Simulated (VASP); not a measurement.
# Hf3As (Pm-3m) in VASP: a series of runs

Runs on Hf3As. Level: r2SCAN. Tasks: single point.

All numbers are computed with VASP 6.6.1; they aren't measurements. Logs are shortened: lines on timing, memory, paths and dates and some standing lists are left out, and cuts for length are marked.

### 1 The cell of the first run

It takes space group Pm-3m (No. 221, cubic). Conventional cell: a = 4.267 Å, b = 4.267 Å, c = 4.267 Å, α = 90.00°, β = 90.00°, γ = 90.00°. Within 4.0 Å of Hf (site symmetry 4/mmm) lie 8 Hf at 3.02 Å and 4 As at 3.02 Å. Within 4.0 Å of As (site symmetry m-3m) lie 12 Hf at 3.02 Å.

### 2 Single point, r2SCAN

Input file POSCAR:

```
Hf3As
1.0
    4.2670254463      0.0000000000      0.0000000000
    0.0000000000      4.2670254463      0.0000000000
    0.0000000000      0.0000000000      4.2670254463
Hf As
3 1
Direct
    0.0000000000      0.5000000000      0.5000000000
    0.5000000000      0.0000000000      0.5000000000
    0.5000000000      0.5000000000      0.0000000000
    0.0000000000      0.0000000000      0.0000000000
```

Input file INCAR.step1:

```
SYSTEM = Hf3As
ALGO     = Normal         ! electronic algorithm
EDIFF    = 1E-4           ! SCF threshold, eV
ENCUT    = 520            ! plane-wave cutoff, eV
GGA      = PE             ! functional
ISMEAR   = 0              ! smearing method
LASPH    = .TRUE.         ! aspherical terms in the spheres
LCHARG   = .FALSE.        ! write CHGCAR
LREAL    = .FALSE.        ! projectors in reciprocal space
LWAVE    = .TRUE.         ! write WAVECAR
NBANDS   = 26             ! bands
NELM     = 60             ! most SCF steps
PREC     = Accurate       ! precision mode
SIGMA    = 0.1            ! smearing width, eV
```

Input file INCAR.step2:

```
SYSTEM = Hf3As
ALGO     = Normal         ! electronic algorithm
EDIFF    = 1E-7           ! SCF threshold, eV
ENCUT    = 520            ! plane-wave cutoff, eV
ISIF     = 2              ! what is computed and relaxed
ISMEAR   = 0              ! smearing method
ISTART   = 1            
LASPH    = .TRUE.         ! aspherical terms in the spheres
LCHARG   = .TRUE.         ! write CHGCAR
LELF     = .TRUE.         ! ELF
LMIXTAU  = .TRUE.       
LREAL    = .FALSE.        ! projectors in reciprocal space
LVHAR    = .TRUE.       
LWAVE    = .FALSE.        ! write WAVECAR
METAGGA  = R2SCAN         ! meta-GGA
NBANDS   = 26             ! bands
NELM     = 60             ! most SCF steps
PREC     = Accurate       ! precision mode
SIGMA    = 0.1            ! smearing width, eV
```

Input file KPOINTS:

```
k-points
0
G
  4 4 4
  0 0 0
```

Potentials or basis: VASP PAW PBE potentials, release 64 (Hf_pv, As).

Launch:

```sh
cat potpaw_PBE.64/Hf_pv/POTCAR potpaw_PBE.64/As/POTCAR > POTCAR
cp INCAR.step1 INCAR
mpirun -np 1 vasp_std > vasp.out
cp INCAR.step2 INCAR
mpirun -np 1 vasp_std > vasp.out
```

OUTCAR:

```text
SYSTEM = Hf3As
   EDIFF = 1E-7
   ENCUT = 520
   ISIF = 2
   ISMEAR = 0
   ISTART = 1
   LASPH = .TRUE.
   LREAL = .FALSE.
   METAGGA = R2SCAN
   NELM = 60
   PREC = Accurate

 ion  position               nearest neighbor table
   1  0.000  0.500  0.500-   2 3.02   3 3.02   4 3.02   3 3.02   4 3.02   2 3.02   4 3.02   4 3.02
                             2 3.02   3 3.02   3 3.02   2 3.02
   2  0.500  0.000  0.500-   1 3.02   3 3.02   4 3.02   3 3.02   4 3.02   1 3.02   3 3.02   3 3.02
                             1 3.02   4 3.02   4 3.02   1 3.02
   3  0.500  0.500  0.000-   1 3.02   2 3.02   4 3.02   1 3.02   2 3.02   2 3.02   4 3.02   2 3.02
                             1 3.02   4 3.02   1 3.02   4 3.02
   4  0.000  0.000  0.000-   1 3.02   2 3.02   3 3.02   1 3.02   2 3.02   1 3.02   3 3.02   1 3.02
                             2 3.02   3 3.02   2 3.02   3 3.02

  LATTYP: Found a simple cubic cell.
 ALAT       =     4.2670254463

  Lattice vectors:

 A1 = (   4.2670254463,   0.0000000000,   0.0000000000)
 A2 = (   0.0000000000,   4.2670254463,   0.0000000000)
 A3 = (   0.0000000000,   0.0000000000,   4.2670254463)

Analysis of symmetry for initial positions (statically):
=====================================================================
 Subroutine PRICEL returns:
 Original cell was already a primitive cell.

 Routine SETGRP: Setting up the symmetry group for a
 simple cubic supercell.

 Subroutine GETGRP returns: Found 48 space group operations
 (whereof 48 operations were pure point group operations)
 out of a pool of 48 trial point group operations.

The static configuration has the point symmetry O_h .

Analysis of symmetry for dynamics (positions and initial velocities):
=====================================================================
 Subroutine PRICEL returns:
 Original cell was already a primitive cell.

 Routine SETGRP: Setting up the symmetry group for a
 simple cubic supercell.

 Subroutine GETGRP returns: Found 48 space group operations
 (whereof 48 operations were pure point group operations)
 out of a pool of 48 trial point group operations.

The dynamic configuration has the point symmetry O_h .

 Subroutine INISYM returns: Found 48 space group operations
 (whereof 48 operations are pure point group operations),
 and found     1 'primitive' translations

----------------------------------------------------------------------------------------

                                     Primitive cell

  volume of cell :      77.6919

  direct lattice vectors                    reciprocal lattice vectors
     4.267025446  0.000000000  0.000000000     0.234355293  0.000000000  0.000000000
     0.000000000  4.267025446  0.000000000     0.000000000  0.234355293  0.000000000
     0.000000000  0.000000000  4.267025446     0.000000000  0.000000000  0.234355293

  length of vectors
     4.267025446  4.267025446  4.267025446     0.234355293  0.234355293  0.234355293

  position of ions in fractional coordinates (direct lattice)
     0.000000000  0.500000000  0.500000000
     0.500000000  0.000000000  0.500000000
     0.500000000  0.500000000  0.000000000
     0.000000000  0.000000000  0.000000000

  ion indices of the primitive-cell ions
   primitive index   ion index
                 1           1
                 2           2
                 3           3
                 4           4

----------------------------------------------------------------------------------------

 KPOINTS: k-points

Automatic generation of k-mesh.
 Grid dimensions read from file:
 generate k-points for:    4    4    4

 Generating k-lattice:

  Cartesian coordinates                     Fractional coordinates (reciprocal lattice)
     0.058588823  0.000000000  0.000000000     0.250000000  0.000000000  0.000000000
     0.000000000  0.058588823  0.000000000     0.000000000  0.250000000  0.000000000
     0.000000000  0.000000000  0.058588823     0.000000000  0.000000000  0.250000000

  Length of vectors
     0.058588823  0.058588823  0.058588823

  Shift w.r.t. Gamma in fractional coordinates (k-lattice)
     0.000000000  0.000000000  0.000000000

 Subroutine IBZKPT returns following result:
 ===========================================

 Found     10 irreducible k-points:

 Following reciprocal coordinates:
            Coordinates               Weight
  0.000000  0.000000  0.000000      1.000000
  0.250000  0.000000  0.000000      6.000000
  0.500000  0.000000  0.000000      3.000000
  0.250000  0.250000  0.000000     12.000000
  0.500000  0.250000  0.000000     12.000000
  0.500000  0.500000  0.000000      3.000000
  0.250000  0.250000  0.250000      8.000000
  0.500000  0.250000  0.250000     12.000000
  0.500000  0.500000  0.250000      6.000000
  0.500000  0.500000  0.500000      1.000000
   k-points           NKPTS =     10   k-points in BZ     NKDIM =     10   number of bands    NBANDS=     26
   number of dos      NEDOS =    301   number of ions     NIONS =      4
   total plane-waves  NPLWV =  32768
   dimension x,y,z NGX =    32 NGY =   32 NGZ =   32
   dimension x,y,z NGXF=    64 NGYF=   64 NGZF=   64
   ions per type =               3   1
   NGX,Y,Z   is equivalent  to a cutoff of  12.47, 12.47, 12.47 a.u.
   NGXF,Y,Z  is equivalent  to a cutoff of  24.93, 24.93, 24.93 a.u.
 SYSTEM =  Hf3As
   PREC   = accura    normal or accurate (medium, high low for compatibility)
   ISTART =      1    job   : 0-new  1-cont  2-samecut
   ICHARG =      0    charge: 1-file 2-atom 10-const
   ISPIN  =      1    spin polarized calculation?
   LNONCOLLINEAR =      F non collinear calculations
   LSORBIT =      F    spin-orbit coupling
   LASPH  =      T    aspherical Exc in radial PAW
   ENCUT  =  520.0 eV  38.22 Ry    6.18 a.u.   7.93  7.93  7.93*2*pi/ulx,y,z
   NELM   =     60;   NELMIN=  2; NELMDL=  0     # of ELM steps
   EDIFF  = 0.1E-06   stopping-criterion for ELM
   LREAL  =      F    real-space projection
   EDIFFG = 0.1E-05   stopping-criterion for IOM
   NSW    =      0    number of steps for IOM
   IBRION =     -1    ionic relax: 0-MD 1-quasi-New 2-CG
   NFREE  =      0    steps in history (QN), initial steepest desc. (CG)
   ISIF   =      2    stress and relaxation
   ISYM   =      2    0-nonsym 1-usesym 2-fastsym
   POTIM  = 0.5000    time-step for ionic-motion
   TEBEG  =    0.0;   TEEND  =   0.0 temperature during run
   PSTRESS=    0.0 pullay stress
   NELECT =      35.0000    total number of electrons
   NUPDOWN=      -1.0000    fix difference up-down
   EMIN   =  10.00;   EMAX   =-10.00  energy-range for DOS
   EFERMI =   0.00;   METHOD = LEGACY
   ISMEAR =     0;   SIGMA  =   0.10  broadening in eV -4-tet -1-fermi 0-gaus
   EFERMI_NEDOS =   21; number of points for ismear=-14 and -15
   IALGO  =     38    algorithm
   IMIX   =      4    mixing-type and parameters
     AMIX     =   0.40;   BMIX     =  1.00
     AMIX_MAG =   1.60;   BMIX_MAG =  1.00
  volume/ion in A,a.u.               =      19.42       131.07
  Fermi-wavevector in a.u.,A,eV,Ry     =   1.254986  2.371580 21.429044  1.574990
  Thomas-Fermi vector in A             =   2.388765
   LORBIT       =      0    0 simple, 1 ext, 2 COOP (PROOUT), +10 PAW based schemes
   METAGGA = R2SCAN    functional components
   LHFCALC =     F    Hartree Fock is set to
   AEXX    =    0.0000 exact exchange contribution
   IVDW    =     0    specifies the selected vdW correction
   LEPSILON=     F    determine dielectric tensor
   LRPA    =     F    only Hartree local field effects (RPA)
 non-spin polarized calculation
 Gauss-broadening in eV      SIGMA  =   0.10
  energy-cutoff  :      520.00
  volume of cell :       77.69
 maximum number of plane-waves:      2176
 NGX is ok and might be reduce to    32
   NGX = 15   NGY = 15   NGZ = 15

 number of electron      34.9999995 magnetization

 Free energy of the ion-electron system (eV)
  ---------------------------------------------------
  ext. energy  EPLUGINS =         0.00000000
  ---------------------------------------------------
  free energy    TOTEN  =      -151.38111254 eV

  energy without entropy =     -151.35226748  energy(sigma->0) =     -151.36669001

 E-fermi :   6.2135     XC(G=0): -12.4882

 val. band max:        6.1369813898   @ k =   0.2500   0.2500   0.0000
 cond. band min:       6.2589333838   @ k =   0.5000   0.5000   0.2500
 fundamental gap:      0.1219519940
 Fermi energy:         6.2134971607

 k-point     1 :       0.0000    0.0000    0.0000
  band No.  band energies     occupation
      1     -25.8826      2.00000
      2     -25.8826      2.00000
      3     -25.8826      2.00000
      4     -25.4250      2.00000
      5     -25.4250      2.00000
      6     -25.4250      2.00000
[... 18 lines left out ...]
     25      11.9687      0.00000
     26      13.3363      0.00000

 k-point     2 :       0.2500    0.0000    0.0000
  band No.  band energies     occupation
      1     -25.8124      2.00000
      2     -25.8124      2.00000
      3     -25.7861      2.00000
      4     -25.4533      2.00000
      5     -25.4533      2.00000
      6     -25.4357      2.00000
[... 18 lines left out ...]
     25      11.0131      0.00000
     26      11.0132      0.00000

 k-point     3 :       0.5000    0.0000    0.0000
  band No.  band energies     occupation
      1     -25.7098      2.00000
      2     -25.7098      2.00000
      3     -25.6281      2.00000
      4     -25.5130      2.00000
      5     -25.5130      2.00000
      6     -25.4464      2.00000
[... 166 lines left out ...]
 k-point     9 :       0.5000    0.5000    0.2500
  band No.  band energies     occupation
      1     -25.9142      2.00000
      2     -25.8820      2.00000
      3     -25.7968      2.00000
      4     -25.7968      2.00000
      5     -25.2463      2.00000
      6     -25.2463      2.00000
[... 18 lines left out ...]
     25       9.2831      0.00000
     26      10.3400      0.00000

 k-point    10 :       0.5000    0.5000    0.5000
  band No.  band energies     occupation
      1     -26.0223      2.00000
      2     -25.9106      2.00000
      3     -25.9106      2.00000
      4     -25.9106      2.00000
      5     -25.1326      2.00000
      6     -25.1326      2.00000
[... 18 lines left out ...]
     25      10.0227      0.00000
     26      10.0227      0.00000

------------------------ aborting loop because EDIFF is reached ----------------------------------------

  FORCE on cell =-STRESS in cart. coord.  units (eV):
  Direction    XX          YY          ZZ          XY          YZ          ZX
  --------------------------------------------------------------------------------------
  -------------------------------------------------------------------------------------
  Total       -0.1197354     -0.1197354     -0.1197354      0.0000000      0.0000000     -0.0000000
  in kB       -2.4692075     -2.4692075     -2.4692075      0.0000000      0.0000000     -0.0000000
  external PRESSURE =      -2.4692075 kB  Pullay stress =       0.0000000 kB

 VOLUME and BASIS-vectors are now :
 -----------------------------------------------------------------------------
  energy-cutoff  :      520.00
  volume of cell :       77.69
      direct lattice vectors                 reciprocal lattice vectors
     4.267025446  0.000000000  0.000000000     0.234355293  0.000000000  0.000000000
     0.000000000  4.267025446  0.000000000     0.000000000  0.234355293  0.000000000
     0.000000000  0.000000000  4.267025446     0.000000000  0.000000000  0.234355293

 POSITION                                       TOTAL-FORCE (eV/Angst)
 -----------------------------------------------------------------------------------
      0.00000      2.13351      2.13351         0.000000      0.000000      0.000000
      2.13351      0.00000      2.13351         0.000000      0.000000      0.000000
      2.13351      2.13351      0.00000         0.000000      0.000000      0.000000
      0.00000      0.00000      0.00000         0.000000      0.000000      0.000000
 -----------------------------------------------------------------------------------
    total drift:                                0.000000     -0.000000     -0.000000

  FREE ENERGIE OF THE ION-ELECTRON SYSTEM (eV)
  ---------------------------------------------------
  free  energy   TOTEN  =      -151.3811125377 eV

  energy  without entropy=     -151.3522674842  energy(sigma->0) =     -151.36669001
```

Wall time 91 s (1 thread of Intel Xeon Platinum 8375C at 2.90GHz (Ice Lake), shared host); peak memory 0.19 GiB.

Results:

```yaml
Free_energy: -151.3811 eV
Pressure: -0.2 GPa
Band_gap_on_the_k_mesh: zero (an odd number of electrons rules out a gap without spin polarisation)
```

Caveat: the k points lie up to 0.37 Å⁻¹ apart, too coarse for converged energies and pressures of a metal; the PAW data sets were made with another functional, which shifts forces and pressure a little; spin-orbit coupling is left out, which moves the levels of the heavy elements.

[end of part 1 of 2]

The gap in the log of VASP goes by the Fermi energy; the results here count the filled bands.